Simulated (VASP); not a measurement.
Input for VASP

INCAR:
```
SYSTEM = TaC
PREC = Accurate
ENCUT = 520
EDIFF = 1E-6
NELM = 100
ALGO = Normal
LREAL = .FALSE.
LASPH = .TRUE.
ISMEAR = 1
SIGMA = 0.1
GGA = PE
LMAXMIX = 6
LWAVE = .FALSE.
LCHARG = .FALSE.
ISIF = 2
ISPIN = 2
MAGMOM = 1.0 1.0 1.0
```

File POSCAR:
```
TaC
1
    0.0000000000     2.2746000000     2.2746000000
    2.2746000000     0.0000000000     2.2746000000
    2.2746000000     2.2746000000     0.0000000000
Ta C
1 1
Direct
  0.0000000000   0.0000000000   0.0000000000
  0.5000000000   0.5000000000   0.5000000000
```

### KPOINTS
```
Automatic mesh
0
Gamma
10 10 10
0 0 0
```

POTCAR, in this order: Ta_pv C (PBE.64 set). Program: vasp_std.

Question: One choice in this input is risky. Which, and does it do harm here?

Answer: The risk: MAGMOM holds more values than there are atoms. Here it does no harm: the run (PBE GGA, plane waves, VASP's PBE PAW potentials (set 64)) converges to the same energy and pressure as with the safe setting.
File OSZICAR:
```
       N       E                     dE             d eps       ncg     rms          rms(c)
DAV:   1     0.787954876218E+02    0.78795E+02   -0.81043E+03  2256   0.121E+03
DAV:   2    -0.219838684797E+02   -0.10078E+03   -0.96745E+02  2704   0.305E+02
DAV:   3    -0.251342087622E+02   -0.31503E+01   -0.31030E+01  2836   0.482E+01
DAV:   4    -0.251694797721E+02   -0.35271E-01   -0.35211E-01  2600   0.513E+00
DAV:   5    -0.251699182754E+02   -0.43850E-03   -0.43848E-03  2808   0.477E-01    0.229E+01
DAV:   6    -0.222299909132E+02    0.29399E+01   -0.13729E+01  2580   0.290E+01    0.824E+00
DAV:   7    -0.221917268528E+02    0.38264E-01   -0.44387E-01  2612   0.532E+00    0.539E+00
DAV:   8    -0.221676444031E+02    0.24082E-01   -0.10540E-01  2700   0.282E+00    0.125E+00
DAV:   9    -0.221642086677E+02    0.34357E-02   -0.73425E-03  2584   0.807E-01    0.306E-01
DAV:  10    -0.221637840222E+02    0.42465E-03   -0.22278E-03  2640   0.329E-01    0.148E-01
DAV:  11    -0.221637702161E+02    0.13806E-04   -0.14337E-04  2620   0.137E-01    0.940E-02
DAV:  12    -0.221637558284E+02    0.14388E-04   -0.93340E-05  2568   0.726E-02    0.161E-02
DAV:  13    -0.221637552383E+02    0.59007E-06   -0.31126E-06  2460   0.183E-02
   1 F= -.22163755E+02 E0= -.22163903E+02  d E =0.442429E-03  mag=     0.0000
```

The compound is TaC in the rock salt structure. The cell was not relaxed at this level.
